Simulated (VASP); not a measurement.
Output of a VASP run:

### OSZICAR
```
       N       E                     dE             d eps       ncg     rms          rms(c)
DAV:   1     0.320534513817E+03    0.32053E+03   -0.19053E+04  6192   0.146E+03
DAV:   2    -0.116542009725E+02   -0.33219E+03   -0.32220E+03  5722   0.403E+02
DAV:   3    -0.290823971414E+02   -0.17428E+02   -0.16827E+02  6798   0.100E+02
DAV:   4    -0.294857509021E+02   -0.40335E+00   -0.40276E+00  6142   0.148E+01
DAV:   5    -0.294935791456E+02   -0.78282E-02   -0.78316E-02  6766   0.244E+00    0.161E+01
DAV:   6    -0.306676469879E+02   -0.11741E+01   -0.36128E+01  6043   0.601E+01    0.190E+01
DAV:   7    -0.273595357196E+02    0.33081E+01   -0.14831E+01  5873   0.415E+01    0.603E+00
DAV:   8    -0.274038693071E+02   -0.44334E-01   -0.75299E-01  5865   0.468E+00    0.261E+00
DAV:   9    -0.273803660253E+02    0.23503E-01   -0.18047E-01  6065   0.375E+00    0.972E-01
DAV:  10    -0.273809832479E+02   -0.61722E-03   -0.10925E-02  6159   0.848E-01    0.624E-01
DAV:  11    -0.273807101355E+02    0.27311E-03   -0.80156E-04  6184   0.244E-01    0.328E-01
DAV:  12    -0.273807702673E+02   -0.60132E-04   -0.38459E-04  6450   0.175E-01    0.155E-01
DAV:  13    -0.273808049137E+02   -0.34646E-04   -0.84749E-05  6256   0.678E-02    0.843E-02
DAV:  14    -0.273808215317E+02   -0.16618E-04   -0.23969E-05  5884   0.368E-02    0.188E-02
DAV:  15    -0.273808193843E+02    0.21473E-05   -0.11485E-06  6151   0.919E-03    0.796E-03
DAV:  16    -0.273808194820E+02   -0.97690E-07   -0.22889E-07  5251   0.310E-03
   1 F= -.27380819E+02 E0= -.27380819E+02  d E =0.000000E+00  mag=     5.6273
```

### OUTCAR
```
------------------------ aborting loop because EDIFF is reached ----------------------------------------
  FORCE on cell =-STRESS in cart. coord.  units (eV):
  Direction    XX          YY          ZZ          XY          YZ          ZX
  --------------------------------------------------------------------------------------
  Total        0.1028752      0.1028752      0.1074490      0.0000000      0.0000000     -0.0000000
  in kB        2.2150028      2.2150029      2.3134815      0.0000000      0.0000000     -0.0000000
  external PRESSURE =       2.2478291 kB  Pullay stress =       0.0000000 kB
  volume of cell :       74.41
      direct lattice vectors                 reciprocal lattice vectors
     1.986075863 -3.439984375  0.000000000     0.251752720 -0.145349497  0.000000000
     1.986075863  3.439984375  0.000000000     0.251752720  0.145349497  0.000000000
     0.000000000  0.000000000  5.445837683     0.000000000  0.000000000  0.183626479
 POSITION                                       TOTAL-FORCE (eV/Angst)
 -----------------------------------------------------------------------------------
      0.00000      0.00000      2.72292         0.000000      0.000000     -0.000000
      0.00000      0.00000      0.00000         0.000000      0.000000     -0.000000
      1.98608      1.14666      1.36146        -0.000000     -0.000000      0.000000
      1.98608     -1.14666      4.08438        -0.000000     -0.000000     -0.000000
 -----------------------------------------------------------------------------------
    total drift:                                0.000000      0.000000      0.000000
  FREE ENERGIE OF THE ION-ELECTRON SYSTEM (eV)
  ---------------------------------------------------
  free  energy   TOTEN  =       -27.3808194820 eV

  energy  without entropy=      -27.3808194820  energy(sigma->0) =      -27.38081948

 total charge

# of ion       s       p       d       tot
------------------------------------------
    1        0.301   6.269   5.151  11.721
    2        0.301   6.269   5.151  11.721
    3        1.117   1.316   0.064   2.497
    4        1.117   1.316   0.064   2.497
--------------------------------------------------
tot          2.837  15.170  10.430  28.436

 magnetization (x)

# of ion       s       p       d       tot
------------------------------------------
    1        0.023   0.026   2.782   2.832
    2        0.023   0.026   2.782   2.832
    3       -0.007  -0.103   0.006  -0.103
    4       -0.007  -0.103   0.006  -0.103
--------------------------------------------------
tot          0.033  -0.153   5.577   5.457

 Electric field gradients after diagonalization (V/A^2)
 (convention: |V_zz| > |V_xx| > |V_yy|)
----------------------------------------------------------------------
 ion       V_xx      V_yy      V_zz     asymmetry (V_yy - V_xx)/ V_zz
----------------------------------------------------------------------
   1      27.088    27.074   -54.163       0.000
   2      27.088    27.074   -54.163       0.000
   3     -31.316   -31.316    62.633       0.000
   4     -31.316   -31.316    62.633       0.000
```
(Selected blocks of OUTCAR.)

### POSCAR
```
MnSb
1
    1.9860758626    -3.4399843748    -0.0000000000
    1.9860758626     3.4399843748    -0.0000000000
    0.0000000000     0.0000000000     5.4458376833
Mn Sb
2 2
Direct
  1.0000000000   1.0000000000   0.5000000000
  1.0000000000   1.0000000000   1.0000000000
  0.3333330000   0.6666670000   0.2500000000
  0.6666670000   0.3333330000   0.7500000000
```

Question: Reconstruct the remaining input files.

Answer: This is not unique; one that fits is the input of the run itself, AM05 GGA, plane waves, VASP's PBE PAW potentials (set 64).

File KPOINTS:
```
Automatic
0
G
 10 10 7
```

**INCAR**
```
ALGO = Normal
EDIFF = 1E-7
ENCUT = 520
GGA = AM
ISIF = 2
ISMEAR = -5
ISPIN = 2
LASPH = .TRUE.
LCHARG = .TRUE.
LEFG = .TRUE.
LMAXMIX = 4
LORBIT = 11
LREAL = .FALSE.
LWAVE = .FALSE.
MAGMOM = 2.8 2.8 -0.1 -0.1
NEDOS = 601
NELM = 100
PREC = Accurate
SYSTEM = MnSb
```

POTCAR, in this order: Mn_pv Sb (PBE.64 set). Program: vasp_std.

For a metal the tetrahedron method with Blöchl corrections gives inexact stress and forces.

The compound is MnSb in the NiAs type structure. It was relaxed first, which changed the volume by -13 %.
